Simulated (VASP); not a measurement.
Level of theory: PBE GGA, VASP's PBE PAW potentials (set 64) (plane waves; VASP 6.6.1).

Input for VASP

**POSCAR**
```
Cu3Au
3.750
  1.0000000000   0.0000000000   0.0000000000
  0.0000000000   1.0000000000   0.0000000000
  0.0000000000   0.0000000000   1.0000000000
Cu Au
3 1
Direct
  0.0000000000   0.5000000000   0.5000000000
  0.5000000000   0.0000000000   0.5000000000
  0.5000000000   0.5000000000   0.0000000000
  0.0000000000   0.0000000000   0.0000000000
```

**INCAR**
```
LREAL  =  F   # projection in real space or not
ENCUT  =  400
ALGO  =  Normal   # blocked Davidson
EDIFF  =  1E-6   # SCF stop (eV)
GGA  =  PE
LASPH  =  T   # aspherical one-centre terms
MAGMOM  =  4*1.0
ISMEAR  =  1   # Methfessel-Paxton
LWAVE  =  F
SIGMA  =  0.1   # width (eV)
SYSTEM  =  Cu3Au
ISIF  =  2
PREC  =  Accurate
LCHARG  =  F
NELM  =  100   # most electronic steps
LMAXMIX  =  6   # l cut-off of mixed one-centre charges
ISPIN  =  2
```

KPOINTS:
```
Automatic mesh
0
Gamma
6 6 6
0 0 0
```

POTCAR, in this order: Cu Au (PBE.64 set). Program: vasp_std.

What VASP printed:

### OSZICAR
```
       N       E                     dE             d eps       ncg     rms          rms(c)
DAV:   1     0.331178786868E+03    0.33118E+03   -0.17087E+04  2348   0.210E+03
DAV:   2     0.124019430395E+02   -0.31878E+03   -0.30500E+03  2264   0.389E+02
DAV:   3    -0.159324208522E+02   -0.28334E+02   -0.27018E+02  2508   0.155E+02
DAV:   4    -0.166045345905E+02   -0.67211E+00   -0.67037E+00  2844   0.290E+01
DAV:   5    -0.166153747461E+02   -0.10840E-01   -0.10839E-01  3212   0.278E+00    0.189E+01
DAV:   6    -0.159274935485E+02    0.68788E+00   -0.24093E+01  2500   0.112E+02    0.797E+00
DAV:   7    -0.145974669167E+02    0.13300E+01   -0.69736E+00  2636   0.871E+01    0.473E+00
DAV:   8    -0.145915166732E+02    0.59502E-02   -0.48435E-01  3152   0.744E+00    0.329E+00
DAV:   9    -0.145782113027E+02    0.13305E-01   -0.15133E-01  3480   0.899E+00    0.112E+00
DAV:  10    -0.145653947878E+02    0.12817E-01   -0.38392E-02  3440   0.449E+00    0.267E-01
DAV:  11    -0.145652879361E+02    0.10685E-03   -0.85433E-03  3444   0.985E-01    0.169E-01
DAV:  12    -0.145652987701E+02   -0.10834E-04   -0.46199E-04  2996   0.271E-01    0.850E-02
DAV:  13    -0.145652597187E+02    0.39051E-04   -0.13050E-04  3460   0.160E-01    0.117E-02
DAV:  14    -0.145652602724E+02   -0.55369E-06   -0.16711E-05  3184   0.364E-02    0.274E-03
DAV:  15    -0.145652601296E+02    0.14279E-06   -0.49150E-07  1312   0.126E-02
   1 F= -.14565260E+02 E0= -.14565767E+02  d E =0.152164E-02  mag=    -0.0000
```

File OUTCAR:
```
------------------------ aborting loop because EDIFF is reached ----------------------------------------
  FORCE on cell =-STRESS in cart. coord.  units (eV):
  Direction    XX          YY          ZZ          XY          YZ          ZX
  --------------------------------------------------------------------------------------
  Total        1.0683326      1.0683326      1.0683326      0.0000000      0.0000000     -0.0000000
  in kB       32.4581128     32.4581128     32.4581128      0.0000000      0.0000000     -0.0000000
  external PRESSURE =      32.4581128 kB  Pullay stress =       0.0000000 kB
  volume of cell :       52.73
      direct lattice vectors                 reciprocal lattice vectors
     3.750000000  0.000000000  0.000000000     0.266666667  0.000000000  0.000000000
     0.000000000  3.750000000  0.000000000     0.000000000  0.266666667  0.000000000
     0.000000000  0.000000000  3.750000000     0.000000000  0.000000000  0.266666667
  FREE ENERGIE OF THE ION-ELECTRON SYSTEM (eV)
  ---------------------------------------------------
  free  energy   TOTEN  =       -14.5652601296 eV

  energy  without entropy=      -14.5667817649  energy(sigma->0) =      -14.56576734
```
(Selected blocks of OUTCAR.)

The compound is Cu3Au in the L1_2 structure. The cell was not relaxed at this level.
